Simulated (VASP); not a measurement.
Here is a VASP 6.6.1 calculation.

The input INCAR:

```
SYSTEM = BeGe6F3
  ALGO = Fast
  EDIFF = 1E-6
  ENCUT = 520
  GGA = PE
  ISIF = 2
  ISMEAR = 0
  LASPH = .TRUE.
  LCHARG = .FALSE.
  LREAL = .FALSE.
  LWAVE = .FALSE.
  NBANDS = 64
  NELM = 100
  PREC = Accurate
  SIGMA = 0.1
```

KPOINTS

```
k-points
0
G
  4 4 4
  0 0 0
```

File POSCAR:

```
BeGe6F3
1.0
   -3.5753292800      3.5753292800      3.5753292800
    3.5753292800     -3.5753292800      3.5753292800
    3.5753292800      3.5753292800     -3.5753292800
Be Ge F
1 6 3
Direct
    0.0000000000      0.0000000000      0.0000000000
    0.0000000000      0.7480425500      0.7480425500
    0.0000000000      0.2519574500      0.2519574500
    0.7480425500      0.0000000000      0.7480425500
    0.2519574500      0.0000000000      0.2519574500
    0.7480425500      0.7480425500      0.0000000000
    0.2519574500      0.2519574500      0.0000000000
    0.0000000000      0.5000000000      0.5000000000
    0.5000000000      0.0000000000      0.5000000000
    0.5000000000      0.5000000000      0.0000000000
```

Potentials or basis: VASP PAW PBE potentials, release 64 (Be, Ge_d, F).

Launch:

```sh
$ cat potpaw_PBE.64/Be/POTCAR potpaw_PBE.64/Ge_d/POTCAR potpaw_PBE.64/F/POTCAR > POTCAR
$ mpirun -np 1 vasp_std > vasp.out
```

Q: Predict the pressure.

A: 43.2 GPa.

Q: Predict the band gap on the k mesh.

A: None (metal or under the smearing width).

Q: What does it give for the largest force?

A: 3.174 eV/Å.

Forces in eV/Å, atoms in the order of the input:
```
Be   0.000  0.000  0.000
Ge  -3.174  0.000  0.000
Ge   3.174  0.000  0.000
Ge   0.000 -3.174  0.000
Ge   0.000  3.174  0.000
Ge   0.000  0.000 -3.174
Ge   0.000  0.000  3.174
F    0.000  0.000  0.000
F    0.000  0.000  0.000
F    0.000  0.000  0.000
```

Caveat: the pressure on the cell as given is tens of GPa; an odd number of electrons without spin polarisation forces a metal; a magnetic or distorted state may lie lower.

Time and hardware: the PBE single point behind this (10 atoms in its input) needed 2.4 min (wall time) on one MPI rank of Intel Xeon Platinum 8488C (Sapphire Rapids). The host was shared with other jobs, which can slow a run.
